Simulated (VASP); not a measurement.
Level of theory: PBEsol GGA, VASP's PBE PAW potentials (set 64) (plane waves; VASP 6.6.1).

The input files of a VASP run:

### KPOINTS_OPT
```
k-points along high-symmetry lines
16
Line-mode
Reciprocal
  0.000000   0.000000   0.000000 ! GAMMA
 -0.500000  -0.500000   0.000000 ! X

 -0.500000  -0.500000   0.000000 ! X
 -0.375000  -0.375000   0.250000 ! U

 -0.375000   0.000000   0.375000 ! K
  0.000000   0.000000   0.000000 ! GAMMA

  0.000000   0.000000   0.000000 ! GAMMA
  0.000000   0.000000   0.500000 ! L

  0.000000   0.000000   0.500000 ! L
 -0.500000  -0.250000   0.250000 ! W

 -0.500000  -0.250000   0.250000 ! W
 -0.500000  -0.500000   0.000000 ! X
```

**KPOINTS**
```
Automatic mesh
0
Gamma
9 9 9
0 0 0
```

**POSCAR**
```
GaAs
1
    0.0000000000     2.8839604527     2.8839604527
    2.8839604527     0.0000000000     2.8839604527
    2.8839604527     2.8839604527     0.0000000000
Ga As
1 1
Direct
  0.0000000000   0.0000000000   0.0000000000
  0.2500000000   0.2500000000   0.2500000000
```

INCAR:
```
# general
SYSTEM  = GaAs
PREC    = Accurate
ENCUT   = 400
LREAL   = .FALSE.
LASPH   = .TRUE.

# electronic loop
EDIFF   = 1E-7
NELM    = 100
ALGO    = Normal
LMAXMIX = 4

# smearing
ISMEAR  = 0
SIGMA   = 0.05

# functional
GGA     = PS

# ions
ISIF    = 2

# output
LWAVE   = .TRUE.
LCHARG  = .FALSE.
LORBIT  = 11
```

POTCAR, in this order: Ga_d As (PBE.64 set). Program: vasp_std.

What VASP printed:

### OSZICAR
```
       N       E                     dE             d eps       ncg     rms          rms(c)
DAV:   1     0.755816962020E+02    0.75582E+02   -0.80935E+03   910   0.160E+03
DAV:   2    -0.336535518709E+01   -0.78947E+02   -0.76495E+02  1005   0.304E+02
DAV:   3    -0.914687657143E+01   -0.57815E+01   -0.57559E+01  1160   0.719E+01
DAV:   4    -0.924192883787E+01   -0.95052E-01   -0.95023E-01  1018   0.104E+01
DAV:   5    -0.924362323682E+01   -0.16944E-02   -0.16942E-02  1131   0.114E+00    0.276E+00
DAV:   6    -0.908944363502E+01    0.15418E+00   -0.27344E-01  1441   0.105E+01    0.162E+00
DAV:   7    -0.906237514463E+01    0.27068E-01   -0.59128E-02  1262   0.217E+00    0.531E-01
DAV:   8    -0.906055837519E+01    0.18168E-02   -0.90069E-03  1065   0.129E+00    0.839E-02
DAV:   9    -0.906074240444E+01   -0.18403E-03   -0.76701E-04  1137   0.400E-01    0.468E-02
DAV:  10    -0.906077158431E+01   -0.29180E-04   -0.50400E-05  1177   0.705E-02    0.249E-02
DAV:  11    -0.906079487641E+01   -0.23292E-04   -0.30099E-05  1005   0.575E-02    0.242E-03
DAV:  12    -0.906079493734E+01   -0.60928E-07   -0.79834E-07  1070   0.130E-02
   1 F= -.90607949E+01 E0= -.90607348E+01  d E =-.120309E-03
       N       E                     dE             ncg
       N       E                     dE             ncg
       N       E                     dE             ncg
```

File OUTCAR:
```
------------------------ aborting loop because EDIFF is reached ----------------------------------------
  FORCE on cell =-STRESS in cart. coord.  units (eV):
  Direction    XX          YY          ZZ          XY          YZ          ZX
  --------------------------------------------------------------------------------------
  Total       -1.0558605     -1.0558605     -1.0558605      0.0000000      0.0000000     -0.0000000
  in kB      -35.2629991    -35.2629991    -35.2629991      0.0000000      0.0000000     -0.0000000
  external PRESSURE =     -35.2629991 kB  Pullay stress =       0.0000000 kB
  volume of cell :       47.97
      direct lattice vectors                 reciprocal lattice vectors
     0.000000000  2.883960453  2.883960453    -0.173372696  0.173372696  0.173372696
     2.883960453  0.000000000  2.883960453     0.173372696 -0.173372696  0.173372696
     2.883960453  2.883960453  0.000000000     0.173372696  0.173372696 -0.173372696
  FREE ENERGIE OF THE ION-ELECTRON SYSTEM (eV)
  ---------------------------------------------------
  free  energy   TOTEN  =        -9.0607949373 eV

  energy  without entropy=       -9.0606746287  energy(sigma->0) =       -9.06073478

 total charge

# of ion       s       p       d       tot
------------------------------------------
    1        0.886   0.745   9.984  11.614
    2        1.219   1.546   0.027   2.792
--------------------------------------------------
tot          2.104   2.291  10.011  14.406
```
(Selected blocks of OUTCAR.)

### OUTCAR
```
 val. band max:        3.2770491688   @ k =   0.0000   0.0000   0.0000

 cond. band min:       4.0518684016   @ k =   0.4444   0.0000   0.0000


 Fermi energy:         3.2884255740

 k-point     1 :       0.0000    0.0000    0.0000
  band No.  band energies     occupation
      1     -11.4144      2.00000
      2     -11.4144      2.00000
      3     -11.4144      2.00000
      4     -11.3478      2.00000
      5     -11.3478      2.00000
      6      -9.0770      2.00000
      7       3.2598      1.58257
      8       3.2598      1.58253
      9       3.2598      1.58253
     10       3.2770      1.25238
     11       6.9323      0.00000
     12       6.9323      0.00000
     13       6.9323      0.00000

 k-point     2 :       0.1111    0.0000    0.0000
  band No.  band energies     occupation
      1     -11.4226      2.00000
      2     -11.4119      2.00000
      3     -11.4119      2.00000
      4     -11.3480      2.00000
      5     -11.3480      2.00000
      6      -8.9440      2.00000
      7       1.4631      2.00000
      8       3.0836      2.00000
      9       3.0836      2.00000
     10       4.4671      0.00000
     11       7.1813      0.00000
     12       7.1965      0.00000
     13       7.1965      0.00000

 k-point     3 :       0.2222    0.0000    0.0000
  band No.  band energies     occupation
      1     -11.4421      2.00000
      2     -11.4064      2.00000
      3     -11.4064      2.00000
      4     -11.3478      2.00000
      5     -11.3478      2.00000
      6      -8.5667      2.00000
      7      -0.3717      2.00000
      8       2.7229      2.00000
      9       2.7229      2.00000
     10       4.5254      0.00000
     11       7.6681      0.00000
     12       7.6682      0.00000
     13       8.4367      0.00000

 k-point     4 :       0.3333    0.0000    0.0000
  band No.  band energies     occupation
      1     -11.4630      2.00000
      2     -11.4012      2.00000
      3     -11.4012      2.00000
...
```

The compound is GaAs in the zinc blende structure. This cell is one point of a volume scan, at 1.06 of the reference volume. The printed band edges don't give the gap: at Γ the lowest conduction state (band 10, 3.2770 eV) lies so close above the valence top (bands 7 to 9, 3.2598 eV) that the smearing of 0.05 eV partly fills it, and VASP takes it for the valence band maximum. At this level the gap at Γ is nearly closed.
